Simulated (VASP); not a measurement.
# CrO2: structure and properties in VASP, part 8 of 13

Aim: relax CrO2, then compute properties on the relaxed cell. The start is a cell from a database of measured crystal structures.

VASP 6.6.1, plane waves and PAW; the level of theory is named at each step.

Still holding for the runs below: The magnetic order is the lowest of the few collinear ones that converged above; longer or canted patterns were not tried. The k-mesh is coarse for a metal.

So far, gap on the k-mesh (eV): step 3 (magnetic order: antiferromagnetic within the cell) 0.234; step 6 (magnetic order: antiferromagnetic, q = (1/2, 1/2, 0)) 0.366.

## 10. Single point with fields (PBEsol + U)

Level of this step: PBEsol, DFT+U (Cr d 4 eV), spin-polarised from a ferromagnetic start; plane waves and PAW (Cr_pv, O) (VASP).

The relaxed cell gets a fresh self-consistent run, on a basis set for its own volume, to fix the density and to check the remaining stress.

File INCAR:

```
SYSTEM = CrO2
PREC = Accurate
ENCUT = 520
EDIFF = 1E-06
NELM = 100
ISMEAR = 0
SIGMA = 0.05
LREAL = .FALSE.
ALGO = Normal
GGA = PS
NBANDS = 36
ISPIN = 2
MAGMOM = 2.39 2.39 -0.2 -0.2 -0.2 -0.2
LDAU = .TRUE.
LDAUTYPE = 2
LDAUL = 2 -1
LDAUU = 4 0
LDAUJ = 0 0
LDAUPRINT = 1
LASPH = .TRUE.
LMAXMIX = 4
LORBIT = 11
LWAVE = .FALSE.
LCHARG = .TRUE.
ISIF = 2
LELF = .TRUE.
LVHAR = .TRUE.
```

File POSCAR:

```
CrO2
1.0
    4.4237731179      0.0000000000      0.0000000000
    0.0000000000      4.4237731179      0.0000000000
    0.0000000000      0.0000000000      2.9489567287
Cr O
2 4
Direct
    0.0000000000      0.0000000000      0.0000000000
    0.5000000000      0.5000000000      0.5000000000
    0.3015531334      0.3015531334      0.0000000000
    0.1984468666      0.8015531334      0.5000000000
    0.6984468666      0.6984468666      0.0000000000
    0.8015531334      0.1984468666      0.5000000000
```

File KPOINTS:

```
Automatic mesh
0
Gamma
5 5 7
0 0 0
```

PAW data sets: Cr_pv and O (PBE family, release 64).

The run is started by

```sh
mpirun -np 8 vasp_std
```

What it wrote:

```text
[banner, memory and clock lines left out]
running    8 mpi-ranks, on    1 nodes
 distrk:  each k-point on    8 cores,    1 groups
 distr:  one band on    1 cores,    8 groups

 POSCAR found type information on POSCAR CrO
 POSCAR found :  2 types and       6 ions
 [... a notice as in an earlier step ...]

 [... a notice as in an earlier step ...]

 LDA part: xc-table for (Slater+PW92), standard interpolation
|                                                                             |
|           W    W    AA    RRRRR   N    N  II  N    N   GGGG   !!!           |
|           W    W   A  A   R    R  NN   N  II  NN   N  G    G  !!!           |
|           W    W  A    A  R    R  N N  N  II  N N  N  G       !!!           |
|           W WW W  AAAAAA  RRRRR   N  N N  II  N  N N  G  GGG   !            |
|           WW  WW  A    A  R   R   N   NN  II  N   NN  G    G                |
|           W    W  A    A  R    R  N    N  II  N    N   GGGG   !!!           |
|                                                                             |
|     The number of bands has been changed from the values supplied in        |
|     The orbitals not found in the WAVECAR file will be initialized with     |
|     random numbers, which is usually adequate. For correlated               |
|     calculations, however, you should redo the groundstate calculation.     |
|     I found NBANDS = 36. Now, NBANDS = 40.                                  |
|                                                                             |

 POSCAR, INCAR and KPOINTS ok, starting setup
 FFT: planning ... GRIDC
 FFT: planning ... GRID_SOFT
 FFT: planning ... GRID
 WAVECAR not read
 entering main loop
       N       E                     dE             d eps       ncg     rms          rms(c)
DAV:   1     0.585103870065E+03    0.58510E+03   -0.24866E+04  3848   0.133E+03
DAV:   2    -0.127308185817E+02   -0.59783E+03   -0.55183E+03  3976   0.426E+02
DAV:   3    -0.596430269767E+02   -0.46912E+02   -0.46060E+02  4448   0.131E+02
DAV:   4    -0.603419428296E+02   -0.69892E+00   -0.69533E+00  4560   0.168E+01
DAV:   5    -0.603501478580E+02   -0.82050E-02   -0.81918E-02  4008   0.190E+00    0.405E+01
DAV:   6    -0.516528122387E+02    0.86973E+01   -0.61458E+01  4576   0.759E+01    0.336E+01
DAV:   7    -0.472341228098E+02    0.44187E+01   -0.37462E+01  4168   0.616E+01    0.177E+01
DAV:   8    -0.465629362763E+02    0.67119E+00   -0.26171E+00  4112   0.124E+01    0.684E+00
DAV:   9    -0.464225285734E+02    0.14041E+00   -0.71019E-01  4736   0.104E+01    0.323E+00
DAV:  10    -0.464120427249E+02    0.10486E-01   -0.31357E-01  4144   0.466E+00    0.142E+00
DAV:  11    -0.464155135511E+02   -0.34708E-02   -0.16242E-02  4304   0.791E-01    0.746E-01
DAV:  12    -0.464153501842E+02    0.16337E-03   -0.20748E-03  4192   0.392E-01    0.286E-01
DAV:  13    -0.464156538947E+02   -0.30371E-03   -0.96280E-04  4344   0.227E-01    0.145E-01
DAV:  14    -0.464156966661E+02   -0.42771E-04   -0.12293E-04  4104   0.817E-02    0.927E-02
DAV:  15    -0.464157496510E+02   -0.52985E-04   -0.16175E-04  4632   0.884E-02    0.376E-02
DAV:  16    -0.464157598715E+02   -0.10220E-04   -0.31110E-05  4280   0.335E-02    0.262E-02
DAV:  17    -0.464157628818E+02   -0.30103E-05   -0.22758E-05  4304   0.486E-02    0.101E-02
DAV:  18    -0.464157636857E+02   -0.80394E-06   -0.32567E-06  3544   0.109E-02
   1 F= -.46415764E+02 E0= -.46415527E+02  d E =-.473867E-03  mag=     4.0000
```

Elapsed: 15 s, on 8 MPI ranks of AMD EPYC 9R45, shared host; peak memory 0.86 GiB.

Parts of OUTCAR (step 10):

```text
   k-points           NKPTS =     24   k-points in BZ     NKDIM =     24   number of bands    NBANDS=     40

   NELECT =      48.0000    total number of electrons

atom =   1  type =  1  l = 2

 onsite density matrix

spin component  1

  0.6026  0.0000  0.2386  0.0000  0.0000
  0.0000  0.6341  0.0000  0.2382  0.0000
  0.2386  0.0000  0.7883  0.0000  0.0000
  0.0000  0.2382  0.0000  0.6341  0.0000
  0.0000  0.0000  0.0000  0.0000  0.5205

spin component  2

  0.2292  0.0000 -0.1122  0.0000  0.0000
  0.0000  0.1837  0.0000 -0.1029  0.0000
 -0.1122  0.0000  0.1318  0.0000  0.0000
  0.0000 -0.1029  0.0000  0.1837  0.0000
  0.0000  0.0000  0.0000  0.0000  0.0963

 occupancies and eigenvectors

  o =  0.0581  v =  0.0000  0.0000  0.0000  0.0000  0.0000 -0.5486 -0.0000 -0.8361  0.0000  0.0000      0.0000  0.0000  0.0000  0.0000  0.0000  0.0000  0.0000  0.0000  0.0000  0.0000
  o =  0.0808  v =  0.0000  0.0000  0.0000  0.0000  0.0000  0.0000 -0.7071  0.0000 -0.7071  0.0000      0.0000  0.0000  0.0000  0.0000  0.0000  0.0000  0.0000  0.0000  0.0000  0.0000
  o =  0.0963  v =  0.0000  0.0000  0.0000  0.0000  0.0000 -0.0000  0.0000 -0.0000  0.0000 -1.0000      0.0000  0.0000  0.0000  0.0000  0.0000  0.0000  0.0000  0.0000  0.0000  0.0000
  o =  0.2866  v =  0.0000  0.0000  0.0000  0.0000  0.0000  0.0000  0.7071  0.0000 -0.7071 -0.0000      0.0000  0.0000  0.0000  0.0000  0.0000  0.0000  0.0000  0.0000  0.0000  0.0000
  o =  0.3029  v =  0.0000  0.0000  0.0000  0.0000  0.0000 -0.8361 -0.0000  0.5486  0.0000  0.0000      0.0000  0.0000  0.0000  0.0000  0.0000  0.0000  0.0000  0.0000  0.0000  0.0000
  o =  0.3959  v =  0.0000 -0.7071  0.0000  0.7071 -0.0000  0.0000  0.0000  0.0000  0.0000  0.0000      0.0000  0.0000  0.0000  0.0000  0.0000  0.0000  0.0000  0.0000  0.0000  0.0000
  o =  0.4394  v = -0.8254  0.0000  0.5645  0.0000  0.0000  0.0000  0.0000  0.0000  0.0000  0.0000      0.0000  0.0000  0.0000  0.0000  0.0000  0.0000  0.0000  0.0000  0.0000  0.0000
  o =  0.5205  v =  0.0000 -0.0000 -0.0000  0.0000  1.0000  0.0000  0.0000  0.0000  0.0000  0.0000      0.0000  0.0000  0.0000  0.0000  0.0000  0.0000  0.0000  0.0000  0.0000  0.0000
  o =  0.8724  v =  0.0000 -0.7071 -0.0000 -0.7071  0.0000  0.0000  0.0000  0.0000  0.0000  0.0000      0.0000  0.0000  0.0000  0.0000  0.0000  0.0000  0.0000  0.0000  0.0000  0.0000
  o =  0.9515  v = -0.5645  0.0000 -0.8254  0.0000 -0.0000  0.0000  0.0000  0.0000  0.0000  0.0000      0.0000  0.0000  0.0000  0.0000  0.0000  0.0000  0.0000  0.0000  0.0000  0.0000

atom =   2  type =  1  l = 2

 onsite density matrix

spin component  1

  0.6026  0.0000 -0.2386  0.0000 -0.0000
  0.0000  0.6341  0.0000 -0.2382  0.0000
 -0.2386  0.0000  0.7883  0.0000 -0.0000
  0.0000 -0.2382  0.0000  0.6341  0.0000
 -0.0000  0.0000 -0.0000  0.0000  0.5205

spin component  2

  0.2292  0.0000  0.1122  0.0000  0.0000
  0.0000  0.1837  0.0000  0.1029  0.0000
  0.1122  0.0000  0.1318  0.0000 -0.0000
  0.0000  0.1029  0.0000  0.1837  0.0000
  0.0000  0.0000 -0.0000  0.0000  0.0963

 occupancies and eigenvectors

  o =  0.0581  v =  0.0000  0.0000  0.0000  0.0000  0.0000 -0.5486 -0.0000  0.8361  0.0000  0.0000      0.0000  0.0000  0.0000  0.0000  0.0000  0.0000  0.0000  0.0000  0.0000  0.0000
  o =  0.0808  v =  0.0000  0.0000  0.0000  0.0000  0.0000  0.0000  0.7071  0.0000 -0.7071  0.0000      0.0000  0.0000  0.0000  0.0000  0.0000  0.0000  0.0000  0.0000  0.0000  0.0000
  o =  0.0963  v =  0.0000  0.0000  0.0000  0.0000  0.0000 -0.0000  0.0000  0.0000  0.0000 -1.0000      0.0000  0.0000  0.0000  0.0000  0.0000  0.0000  0.0000  0.0000  0.0000  0.0000
  o =  0.2866  v =  0.0000  0.0000  0.0000  0.0000  0.0000  0.0000  0.7071  0.0000  0.7071  0.0000      0.0000  0.0000  0.0000  0.0000  0.0000  0.0000  0.0000  0.0000  0.0000  0.0000
  o =  0.3029  v =  0.0000  0.0000  0.0000  0.0000  0.0000 -0.8361 -0.0000 -0.5486  0.0000  0.0000      0.0000  0.0000  0.0000  0.0000  0.0000  0.0000  0.0000  0.0000  0.0000  0.0000
  o =  0.3959  v =  0.0000 -0.7071  0.0000 -0.7071 -0.0000  0.0000  0.0000  0.0000  0.0000  0.0000      0.0000  0.0000  0.0000  0.0000  0.0000  0.0000  0.0000  0.0000  0.0000  0.0000
  o =  0.4394  v = -0.8254 -0.0000 -0.5645 -0.0000 -0.0000  0.0000  0.0000  0.0000  0.0000  0.0000      0.0000  0.0000  0.0000  0.0000  0.0000  0.0000  0.0000  0.0000  0.0000  0.0000
  o =  0.5205  v = -0.0000 -0.0000 -0.0000 -0.0000  1.0000  0.0000  0.0000  0.0000  0.0000  0.0000      0.0000  0.0000  0.0000  0.0000  0.0000  0.0000  0.0000  0.0000  0.0000  0.0000
  o =  0.8724  v = -0.0000 -0.7071  0.0000  0.7071  0.0000  0.0000  0.0000  0.0000  0.0000  0.0000      0.0000  0.0000  0.0000  0.0000  0.0000  0.0000  0.0000  0.0000  0.0000  0.0000
  o =  0.9515  v = -0.5645  0.0000  0.8254 -0.0000 -0.0000  0.0000  0.0000  0.0000  0.0000  0.0000      0.0000  0.0000  0.0000  0.0000  0.0000  0.0000  0.0000  0.0000  0.0000  0.0000

 E-fermi :   5.0519

 spin component 1
 k-point     1 :       0.0000    0.0000    0.0000
  band No.  band energies     occupation
    ...
     22       2.9310      1.00000
     23       3.8476      1.00000
     24       3.9692      1.00000
     25       4.4850      1.00000
     26       4.4850      1.00000
     27       5.0722      0.28263
     28       6.4097      0.00000
     29       6.4958      0.00000
     30       9.1372      0.00000
     31       9.1372      0.00000
    ...

 k-point     2 :       0.2000    0.0000    0.0000
  band No.  band energies     occupation
    ...
     23       3.3980      1.00000
     24       4.1771      1.00000
     25       4.2353      1.00000
     26       4.6578      1.00000
     27       4.9608      0.99501
     28       6.2461      0.00000
     29       7.1341      0.00000
     30       9.0340      0.00000
     31       9.0679      0.00000
     32       9.7314      0.00000
    ...

  Total        0.0476284      0.0476284      0.0479831     -0.0000000      0.0000000      0.0000000
  in kB        1.3222761      1.3222761      1.3321255     -0.0000000      0.0000000      0.0000000
  external PRESSURE =       1.3255592 kB  Pullay stress =       0.0000000 kB

 POSITION                                       TOTAL-FORCE (eV/Angst)
 -----------------------------------------------------------------------------------
      0.00000      0.00000      0.00000        -0.000000      0.000000      0.000000
      2.21189      2.21189      1.47448        -0.000000      0.000000      0.000000
      1.33400      1.33400      0.00000        -0.001546     -0.001546     -0.000000
      0.87788      3.54589      1.47448         0.001546     -0.001546     -0.000000
      3.08977      3.08977      0.00000         0.001546      0.001546      0.000000
      3.54589      0.87788      1.47448        -0.001546      0.001546      0.000000
 -----------------------------------------------------------------------------------
    total drift:                                0.000000      0.000000      0.000000

  FREE ENERGIE OF THE ION-ELECTRON SYSTEM (eV)
  ---------------------------------------------------
  free  energy   TOTEN  =       -46.4157636857 eV

  energy  without entropy=      -46.4152898187  energy(sigma->0) =      -46.41552675

[... 9 parts as in an earlier step ...]

[... 13 further parts left out ...]
```

With spin, VASP writes an ELF for each channel.

This step gave:

```yaml
scf_cycles: 18
bands: 40
pressure: 0.1326 GPa
```

Valence electrons inside each PAW sphere by angular momentum. Sphere charges, by row:

```tsv
atom	s (e)	p (e)	d (e)	tot (e)
Cr1	0.365	6.471	3.968	10.8
Cr2	0.365	6.471	3.968	10.8
O3	1.566	3.453	0	5.018
O4	1.566	3.453	0	5.018
O5	1.566	3.453	0	5.018
O6	1.566	3.453	0	5.018
```

Spin density in the ab plane at fractional z = 0.000, with atoms of Cr and O within 0.2 Å of it.

Ten even steps from '0' (-0.4 e/Å³) to '9' (2.9 e/Å³), each cell a mean:
```
86211111111125
43211111111112
11111111000111
11111111000011
11111111000011
11111111100011
11111111111111
11100111111111
11000011111111
11000001111111
11100001111111
21110011111122
63111111111136
96211111111148
```
Columns run along a (4.4 Å), rows up along b (4.4 Å). Atoms in or near the plane, at fractional coordinates: Cr at (0.00, 0.00), O at (0.30, 0.30), O at (0.70, 0.70).

ELF of up spins in the ab plane at fractional z = 0.000, with atoms of Cr and O within 0.2 Å of it. It is the smooth field of the valence electrons, not physical close to the nuclei.

Values, 14 rows by 14 columns, each cell a mean:
```
0.10 0.33 0.41 0.18 0.09 0.04 0.03 0.08 0.27 0.40 0.33 0.17 0.22 0.13
0.33 0.46 0.36 0.15 0.07 0.03 0.06 0.28 0.60 0.73 0.72 0.42 0.20 0.22
0.23 0.27 0.18 0.09 0.04 0.03 0.14 0.51 0.77 0.78 0.80 0.78 0.42 0.17
0.13 0.11 0.08 0.04 0.03 0.03 0.22 0.62 0.77 0.56 0.53 0.80 0.72 0.33
0.10 0.05 0.03 0.03 0.03 0.04 0.18 0.56 0.77 0.59 0.56 0.78 0.73 0.40
0.05 0.02 0.04 0.08 0.10 0.08 0.10 0.33 0.69 0.77 0.77 0.77 0.60 0.27
0.03 0.08 0.25 0.43 0.47 0.34 0.15 0.12 0.33 0.56 0.62 0.51 0.28 0.08
0.07 0.29 0.59 0.74 0.76 0.70 0.42 0.15 0.10 0.18 0.22 0.14 0.06 0.03
0.16 0.51 0.77 0.74 0.64 0.73 0.70 0.34 0.08 0.04 0.03 0.03 0.03 0.04
0.18 0.53 0.81 0.67 0.44 0.64 0.76 0.47 0.10 0.03 0.03 0.04 0.07 0.09
0.16 0.32 0.73 0.78 0.67 0.74 0.74 0.43 0.08 0.03 0.04 0.09 0.15 0.18
0.27 0.19 0.33 0.73 0.81 0.77 0.59 0.25 0.04 0.03 0.08 0.18 0.36 0.41
0.16 0.20 0.19 0.32 0.53 0.51 0.29 0.08 0.02 0.05 0.11 0.27 0.46 0.33
0.01 0.16 0.27 0.16 0.18 0.16 0.07 0.03 0.05 0.10 0.13 0.23 0.33 0.10
```
Columns run along a (4.4 Å), rows up along b (4.4 Å). Atoms in or near the plane, at fractional coordinates: Cr at (0.00, 0.00), O at (0.30, 0.30), O at (0.70, 0.70).

Valence density in the ab plane at fractional z = 0.000, with atoms of Cr and O within 0.2 Å of it. It is the smooth field of the valence electrons, not physical close to the nuclei.

Ten even steps from '0' (0 e/Å³) to '9' (11 e/Å³), each cell a mean:
```
85100000000026
32000000000012
00000000122100
00000000256200
00000000255200
00000000122100
00000000000000
00011100000000
00034310000000
00146410000000
00134310000000
11011000000001
63100000000025
96100000000038
```
Columns run along a (4.4 Å), rows up along b (4.4 Å). Atoms in or near the plane, at fractional coordinates: Cr at (0.00, 0.00), O at (0.30, 0.30), O at (0.70, 0.70).

In this run the pressure is 0.13 GPa, small enough to go on.

[end of part 8 of 13]

[Lines on the potential files, build, host, timing and source positions are cut from VASP's logs without a mark.]

[Logs are printed without paths, hosts, clocks, repeated set-up lines and the standing remarks that a program may print on its own settings, such as how far it seeks lower states.]

[Hosts, paths, dates, database ids (printed as entryN), source tags and the programs' standing remarks are cut or masked in the printed files.]

[A measured line is paired with the nearest computed mode of its activity, which favours agreement.]

[In band tables of VASP the shares of atoms and orbitals are scaled to a sum of 1 inside the atoms' spheres.]
